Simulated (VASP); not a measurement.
# Al on the Si site in a supercell of Si, part 4 of 5

Wanted: what Al on the Si site costs in Si and how the lattice relaxes round it.

VASP 6.6.1, plane waves and PAW; the level of theory is named at each step.

So far. Step 5 (Reference Al): The run ended after 2 ionic steps, 0.003 eV below its first step, once forces and stress met EDIFFG = -0.02. Step 5 (Reference Al): Energy at zero smearing: -4.09621 eV.

### Step 6. The defect cell, spin collinear, charge 0

This step: PBEsol, spin-polarised, with small moments to start from; plane waves and PAW (Al, Si) (VASP 6.6.1).

System of this step: AlSi63. The cell holds 64 atoms: 1 Al and 63 Si. Cell: a = 10.877 Å, b = 10.877 Å, c = 10.877 Å, α = 90.0°, β = 90.0°, γ = 90.0°. It derives from Si. Nearest the centre at fractional (0.500, 0.000, 0.000): Al1 at 0.02 Å, Si63 at 2.32 Å, Si33 at 2.32 Å, Si55 at 2.33 Å, Si47 at 2.38 Å, Si31 at 3.85 Å, Si18 at 3.85 Å, Si15 at 3.85 Å.

Atoms within 3.3 Å of the defect's centre start slightly displaced, with symmetry off, so that a distortion can develop. The atoms relax at the host's fixed cell.

Input file INCAR:

```
SYSTEM = AlSi63
PREC = Normal
ENCUT = 300
EDIFF = 1E-05
NELM = 120
ISMEAR = 0
SIGMA = 0.05
LREAL = Auto
ALGO = Fast
GGA = PS
ISPIN = 2
MAGMOM = 0.6 0 0 0 0 0 0 0 0 0 0 0 0 0 0 0 0 0 0 0 0 0 0 0 0 0 0 0 0 0 0 0 0.6 0 0 0 0 0 0 0 0 0 0 0 0 0 0 0 0 0 0 0 0 0 0.6 0 0 0 0 0 0 0 0.6 0
LORBIT = 11
LWAVE = True
LCHARG = .TRUE.
KPAR = 4
NCORE = 2
IBRION = 2
NSW = 50
ISIF = 2
EDIFFG = -0.03
POTIM = 0.4
MAXMIX = 40
ISYM = 0
```

Input file POSCAR:

```
AlSi63
1.0
   10.8774530944      0.0000000000      0.0000000000
    0.0000000000     10.8774530944      0.0000000000
    0.0000000000      0.0000000000     10.8774530944
Al Si
1 63
Direct
    0.5003467600      0.9996356500      0.0017662800
    0.7500000000      0.2500000000      0.0000000000
    0.7500000000      0.0000000000      0.2500000000
    0.0000000000      0.0000000000      0.0000000000
    0.2500000000      0.2500000000      0.0000000000
    0.5000000000      0.5000000000      0.0000000000
    0.7500000000      0.7500000000      0.0000000000
    0.2500000000      0.0000000000      0.2500000000
    0.5000000000      0.2500000000      0.2500000000
    0.7500000000      0.5000000000      0.2500000000
    0.5000000000      0.0000000000      0.5000000000
    0.7500000000      0.2500000000      0.5000000000
    0.7500000000      0.0000000000      0.7500000000
    0.0000000000      0.5000000000      0.0000000000
    0.2500000000      0.7500000000      0.0000000000
    0.0000000000      0.2500000000      0.2500000000
    0.2500000000      0.5000000000      0.2500000000
    0.5000000000      0.7500000000      0.2500000000
    0.0000000000      0.0000000000      0.5000000000
    0.2500000000      0.2500000000      0.5000000000
    0.5000000000      0.5000000000      0.5000000000
    0.7500000000      0.7500000000      0.5000000000
    0.2500000000      0.0000000000      0.7500000000
    0.5000000000      0.2500000000      0.7500000000
    0.7500000000      0.5000000000      0.7500000000
    0.0000000000      0.7500000000      0.2500000000
    0.0000000000      0.5000000000      0.5000000000
    0.2500000000      0.7500000000      0.5000000000
    0.0000000000      0.2500000000      0.7500000000
    0.2500000000      0.5000000000      0.7500000000
    0.5000000000      0.7500000000      0.7500000000
    0.0000000000      0.7500000000      0.7500000000
    0.6254440600      0.1233851100      0.1213009200
    0.8750000000      0.3750000000      0.1250000000
    0.8750000000      0.1250000000      0.3750000000
    0.1250000000      0.1250000000      0.1250000000
    0.3750000000      0.3750000000      0.1250000000
    0.6250000000      0.6250000000      0.1250000000
    0.8750000000      0.8750000000      0.1250000000
    0.3750000000      0.1250000000      0.3750000000
    0.6250000000      0.3750000000      0.3750000000
    0.8750000000      0.6250000000      0.3750000000
    0.6250000000      0.1250000000      0.6250000000
    0.8750000000      0.3750000000      0.6250000000
    0.8750000000      0.1250000000      0.8750000000
    0.1250000000      0.6250000000      0.1250000000
    0.3684765000      0.8783887100      0.1259366700
    0.1250000000      0.3750000000      0.3750000000
    0.3750000000      0.6250000000      0.3750000000
    0.6250000000      0.8750000000      0.3750000000
    0.1250000000      0.1250000000      0.6250000000
    0.3750000000      0.3750000000      0.6250000000
    0.6250000000      0.6250000000      0.6250000000
    0.8750000000      0.8750000000      0.6250000000
    0.3735382400      0.1243486900      0.8800098400
    0.6250000000      0.3750000000      0.8750000000
    0.8750000000      0.6250000000      0.8750000000
    0.1250000000      0.8750000000      0.3750000000
    0.1250000000      0.6250000000      0.6250000000
    0.3750000000      0.8750000000      0.6250000000
    0.1250000000      0.3750000000      0.8750000000
    0.3750000000      0.6250000000      0.8750000000
    0.6236856000      0.8788308000      0.8759693100
    0.1250000000      0.8750000000      0.8750000000
```

Input file KPOINTS:

```
Automatic mesh
0
Gamma
2 2 2
0 0 0
```

PAW data sets: Al and Si (PBE family, release 64).

Started as:

```sh
$ mpirun -np 8 vasp_std
```

What it wrote:

```text
[banner, memory and clock lines left out]
running    8 mpi-ranks, on    1 nodes
 distrk:  each k-point on    2 cores,    4 groups
 distr:  one band on    2 cores,    1 groups

 POSCAR found type information on POSCAR AlSi
 POSCAR found :  2 types and      64 ions
 [... a notice as in an earlier step ...]

 LDA part: xc-table for (Slater+PW92), standard interpolation
 POSCAR, INCAR and KPOINTS ok, starting setup
 FFT: planning ... GRIDC
 FFT: planning ... GRID_SOFT
 FFT: planning ... GRID
 WAVECAR not read
 entering main loop
       N       E                     dE             d eps       ncg     rms          rms(c)
DAV:   1     0.442047829783E+03    0.44205E+03   -0.69854E+04  5152   0.840E+02
DAV:   2    -0.319570324777E+03   -0.76162E+03   -0.72238E+03  6212   0.155E+02
DAV:   3    -0.370261688538E+03   -0.50691E+02   -0.49860E+02  6216   0.369E+01
DAV:   4    -0.371478460329E+03   -0.12168E+01   -0.12088E+01  6232   0.692E+00
DAV:   5    -0.371514924999E+03   -0.36465E-01   -0.36390E-01  6189   0.109E+00    0.283E+01
RMM:   6    -0.366751890280E+03    0.47630E+01   -0.28448E+00  5152   0.253E+00    0.170E+01
RMM:   7    -0.364652534725E+03    0.20994E+01   -0.69095E+00  5266   0.393E+00    0.161E+00
RMM:   8    -0.364698790523E+03   -0.46256E-01   -0.71846E-01  5291   0.155E+00    0.962E-01
RMM:   9    -0.364697118578E+03    0.16719E-02   -0.14491E-01  5168   0.674E-01    0.651E-01
RMM:  10    -0.364699021538E+03   -0.19030E-02   -0.28371E-02  5241   0.305E-01    0.375E-01
RMM:  11    -0.364700645141E+03   -0.16236E-02   -0.71902E-03  5169   0.170E-01    0.165E-01
RMM:  12    -0.364701104091E+03   -0.45895E-03   -0.18153E-03  5250   0.862E-02    0.101E-01
RMM:  13    -0.364701190343E+03   -0.86252E-04   -0.56729E-04  5481   0.404E-02    0.421E-02
RMM:  14    -0.364701199721E+03   -0.93781E-05   -0.10874E-04  5092   0.199E-02    0.156E-02
RMM:  15    -0.364701200135E+03   -0.41463E-06   -0.27842E-05  3437   0.101E-02
   1 F= -.36470120E+03 E0= -.36469566E+03  d E =-.364701E+03  mag=     0.0000
 curvature:   0.00 expect dE= 0.000E+00 dE for cont linesearch  0.000E+00
 trial: gam= 0.00000 g(F)=  0.277E+00 g(S)=  0.000E+00 ort = 0.000E+00 (trialstep = 0.100E+01)
 search vector abs. value=  0.277E+00
 bond charge predicted
       N       E                     dE             d eps       ncg     rms          rms(c)
DAV:   1    -0.364872713254E+03   -0.17151E+00   -0.30707E+00  5992   0.288E+00    0.821E-01
RMM:   2    -0.364883199820E+03   -0.10487E-01   -0.16524E-01  5152   0.800E-01    0.316E-01
RMM:   3    -0.364883756723E+03   -0.55690E-03   -0.25774E-02  5163   0.345E-01    0.170E-01
RMM:   4    -0.364883927381E+03   -0.17066E-03   -0.48547E-03  5268   0.147E-01    0.902E-02
RMM:   5    -0.364883990905E+03   -0.63524E-04   -0.10412E-03  5496   0.640E-02    0.444E-02
RMM:   6    -0.364884012380E+03   -0.21475E-04   -0.21239E-04  5129   0.286E-02    0.139E-02
RMM:   7    -0.364884013957E+03   -0.15775E-05   -0.36616E-05  3672   0.122E-02
   2 F= -.36488401E+03 E0= -.36487757E+03  d E =-.182814E+00  mag=     0.0000
[... from here on, the cycles between the ionic steps are left out ...]
   3 F= -.36490598E+03 E0= -.36489943E+03  d E =-.204779E+00  mag=    -0.0000
   4 F= -.36492505E+03 E0= -.36491846E+03  d E =-.190735E-01  mag=     0.0000
   5 F= -.36492972E+03 E0= -.36492312E+03  d E =-.237368E-01  mag=     0.0000
   6 F= -.36493368E+03 E0= -.36492707E+03  d E =-.396353E-02  mag=    -0.0001
   7 F= -.36493474E+03 E0= -.36492813E+03  d E =-.502686E-02  mag=    -0.0000
   8 F= -.36493592E+03 E0= -.36492930E+03  d E =-.117367E-02  mag=    -0.0000
   9 F= -.36493617E+03 E0= -.36492955E+03  d E =-.142627E-02  mag=     0.0000
 curvature:  -1.71 expect dE=-0.718E-03 dE for cont linesearch -0.198E-06
 trial: gam= 0.39047 g(F)=  0.419E-03 g(S)=  0.000E+00 ort =-0.132E-04 (trialstep = 0.169E+01)
 search vector abs. value=  0.637E-03
 bond charge predicted
       N       E                     dE             d eps       ncg     rms          rms(c)
DAV:   1    -0.364936627708E+03   -0.46015E-03   -0.12313E-02  5536   0.214E-01    0.530E-02
RMM:   2    -0.364936666096E+03   -0.38388E-04   -0.51827E-04  5152   0.509E-02    0.272E-02
RMM:   3    -0.364936669242E+03   -0.31459E-05   -0.96866E-05  5170   0.228E-02
  10 F= -.36493667E+03 E0= -.36493004E+03  d E =-.500005E-03  mag=    -0.0001
 trial-energy change:   -0.000500  1 .order   -0.000479   -0.000701   -0.000256
 step:   2.6674(harm=  2.6674)  dis= 0.00345  next Energy=  -364.936722 (dE=-0.552E-03)
 reached required accuracy - stopping structural energy minimisation
 writing wavefunctions
```

It took 39 min on 8 MPI ranks of AMD EPYC 7R43, shared host; peak memory 5.2 GiB.

Parts of OUTCAR (step 6):

```text
   k-points           NKPTS =      8   k-points in BZ     NKDIM =      8   number of bands    NBANDS=    161

   NELECT =     255.0000    total number of electrons

 E-fermi :   5.6384

 spin component 1
 k-point     1 :       0.0000    0.0000    0.0000
  band No.  band energies     occupation
    ...
    121       4.5305      1.00000
    122       4.5309      1.00000
    123       4.9461      1.00000
    124       4.9484      1.00000
    125       4.9494      1.00000
    126       5.8159      0.00000
    127       5.8169      0.00000
    128       5.8170      0.00000
    129       6.3403      0.00000
    130       6.3406      0.00000
    ...

 k-point     2 :       0.5000    0.0000    0.0000
  band No.  band energies     occupation
    ...
    124       4.7736      1.00000
    125       4.9039      1.00000
    126       4.9041      1.00000
    127       5.1868      1.00000
    128       5.1881      1.00000
    129       6.2652      0.00000
    130       6.2665      0.00000
    131       7.1648      0.00000
    132       7.1849      0.00000
    133       7.5934      0.00000
    ...

  Total        1.4194649      1.3806048      1.3954944      0.0287026     -0.0276371     -0.0259699
  in kB        1.7670693      1.7186930      1.7372289      0.0357314     -0.0344050     -0.0323295
  external PRESSURE =       1.7409971 kB  Pullay stress =       0.0000000 kB

 POSITION                                       TOTAL-FORCE (eV/Angst)
 -----------------------------------------------------------------------------------
      5.43170     10.87297      0.00968         0.004476      0.005538     -0.008923
      8.16747      2.72912      0.00820        -0.006805     -0.005807      0.006318
      8.16750      0.01043      2.72846        -0.003902      0.004021     -0.003789
     10.87620      0.00020     10.87735         0.003263      0.002245      0.001044
      2.70736      2.73122     10.87001         0.007079     -0.008499     -0.004024
      5.43863      5.43944      0.00014        -0.003464      0.000336     -0.000284
      8.16478      8.15149     10.86612         0.000371      0.000943     -0.000737
      2.70285     10.87206      2.73429         0.008458     -0.007719     -0.011361
      5.45079      2.72786      2.72714        -0.000052     -0.002492     -0.002557
      8.15244      5.44180      2.71632         0.001557     -0.001155     -0.001497
      5.43860      0.00032      5.43918        -0.003080     -0.000093     -0.000968
      8.15337      2.71775      5.43935         0.001781     -0.001699      0.003678
      8.16521     10.86893      8.15019        -0.001743     -0.001713      0.001821
     10.87478      5.43929     10.87739        -0.000024     -0.000821      0.001253
      2.70643      8.14855      0.00905         0.004777      0.005016      0.006316
     10.87278      2.71965      2.71885         0.005531     -0.003410     -0.002202
      2.72262      5.43986      2.71801        -0.000493     -0.003652     -0.003415
      5.42438      8.15090      2.72807         0.002358     -0.000882      0.001467
     10.87509      0.00033      5.44231        -0.001892      0.002368     -0.003348
      2.72324      2.71797      5.43976        -0.002962     -0.001393     -0.003703
      5.43848      5.43791      5.44017        -0.000554      0.000700     -0.000684
      8.15354      8.16128      5.43715         0.000644      0.001067     -0.001355
      2.71047      0.01122      8.15117         0.002623      0.003868      0.002354
      5.42579      2.72631      8.15271         0.000790      0.000827      0.000827
[...]
-----------------------------------------------------------------------------------
    total drift:                                0.007411     -0.018981      0.007933

  FREE ENERGIE OF THE ION-ELECTRON SYSTEM (eV)
  ---------------------------------------------------
  free  energy   TOTEN  =      -364.9366692419 eV

  energy  without entropy=     -364.9234199176  energy(sigma->0) =     -364.93004458

 magnetization (x)
# of ion       s       p       d       tot
------------------------------------------
    1       -0.000  -0.000   0.000  -0.000
    2        0.000   0.000   0.000   0.000
    3        0.000   0.000   0.000   0.000
    4        0.000   0.000   0.000   0.000
    5        0.000  -0.000   0.000   0.000
    6        0.000  -0.000   0.000  -0.000
    7        0.000  -0.000   0.000   0.000
    8        0.000  -0.000   0.000  -0.000
    9        0.000   0.000   0.000   0.000
   10        0.000  -0.000   0.000   0.000
   11        0.000  -0.000   0.000  -0.000
   12        0.000  -0.000   0.000  -0.000
   13        0.000  -0.000   0.000   0.000
   14        0.000  -0.000   0.000  -0.000
   15        0.000  -0.000   0.000   0.000
   16        0.000  -0.000   0.000  -0.000
   17        0.000  -0.000   0.000   0.000
   18        0.000   0.000   0.000   0.000
   19        0.000  -0.000   0.000  -0.000
   20        0.000  -0.000   0.000   0.000
   21        0.000  -0.000   0.000  -0.000
   22        0.000  -0.000   0.000   0.000
   23        0.000   0.000   0.000   0.000
[...]
--------------------------------------------------
tot          0.000  -0.000   0.000  -0.000

[... 4 parts as in an earlier step ...]

[... 14 further parts left out ...]
```

Step by step:

| step | energy less that of the first step (eV) | largest force (eV/Å) |
| --- | --- | --- |
| 1 | 0.0000 | 1.3452 |
| 2 | -0.1828 | 0.4832 |
| 3 | -0.2048 | 0.3335 |
| 4 | -0.2239 | 0.1392 |
| 5 | -0.2285 | 0.1098 |
| 6 | -0.2325 | 0.0700 |
| 7 | -0.2335 | 0.0546 |
| 8 | -0.2347 | 0.0359 |
| 9 | -0.2350 | 0.0367 |
| 10 | -0.2355 | 0.0171 |

The atoms that moved most (Å):

| atom | dx | dy | dz | length |
| --- | --- | --- | --- | --- |
| Si63 | 0.046 | -0.072 | -0.044 | 0.096 |
| Si33 | 0.032 | 0.052 | 0.073 | 0.095 |
| Si55 | -0.021 | 0.042 | -0.083 | 0.095 |
| Si47 | 0.023 | -0.073 | 0.032 | 0.083 |
| Si8 | -0.017 | -0.005 | 0.015 | 0.023 |
| Si15 | -0.013 | -0.010 | 0.009 | 0.018 |
| Si5 | -0.012 | 0.012 | -0.007 | 0.018 |
| Si18 | -0.014 | -0.007 | 0.009 | 0.018 |

This step gave:

- electronic cycles: 60
- electrons: 255
- free energy (TOTEN): -364.9367 eV
- energy at zero smearing: -364.9300 eV
- Fermi energy: 5.638 eV

The spin moment in the PAW sphere vanishes on all atoms.

Valence density in the ac plane at fractional y = 0.000, through the centre, with atoms of Al and Si within 0.45 Å of it. It is the smooth field of the valence electrons, not physical close to the nuclei.

Ten even steps from '0' (-0.12 e/Å³) to '9' (0.40 e/Å³), each cell a mean:
```
4798643322233456654456654332223346897
8987654333333456665566654333333456789
5555555555555555555555555555555555555
3344556788877654433334456778887655443
2333468997898654332233456998799864333
2233468950289753322223357982059864332
2233468974699753322223357996479864332
3334467898998654333333456899898764433
5555555666665555555555555566666555555
8887654433344456788887654443334456788
7898643332333457998899754333233346898
0399643322223458961169854322223346993
4699643322233457985589754332223346996
9987654333334456899998654433333456789
6665555555555555666666555555555555566
3344557888887654433334456788887655443
2333468987899754332233457998799864333
2233468950289753322223357982059864322
2233468975699753322223357996479864332
3334457899987654333333456789998754433
5555555555555555544445555555565555555
8876654433344455665566554443334456778
7898643332233456654456654332233346898
0399643322223455542245544322223346993
```
Columns run along a (10.9 Å), rows up along c (10.9 Å). Atoms in or near the plane, at fractional coordinates: Al at (0.50, 0.00), Si at (0.75, 0.25), Si at (0.00, 0.00), Si at (0.25, 0.25), Si at (0.50, 0.50), Si at (0.75, 0.75), Si at (0.00, 0.50), Si at (0.25, 0.75).

The run ended after 10 ionic steps, 0.235 eV below its first step, once the forces on the free atoms met EDIFFG = -0.03.

The 4 first neighbours (Si) lie 2.36 Å from the site in the perfect crystal and 2.42 Å on average from the atom on it after the relaxation (+2.6 %).

Levels at the Fermi energy are partly filled: the carrier is shared among close levels or spread over a band.

(Continued in part 5 of 5.)

[Lines on the potential files, build, host, timing and source positions are cut from VASP's logs without a mark.]

[Logs are printed without paths, hosts, clocks, repeated set-up lines and the standing remarks that a program may print on its own settings, such as how far it seeks lower states.]

[Hosts, paths, dates, database ids (printed as entryN), source tags and the programs' standing remarks are cut or masked in the printed files.]

[In band tables of VASP the shares of atoms and orbitals are scaled to a sum of 1 inside the atoms' spheres.]

[Runs that stopped without an error message from VASP are left out.]
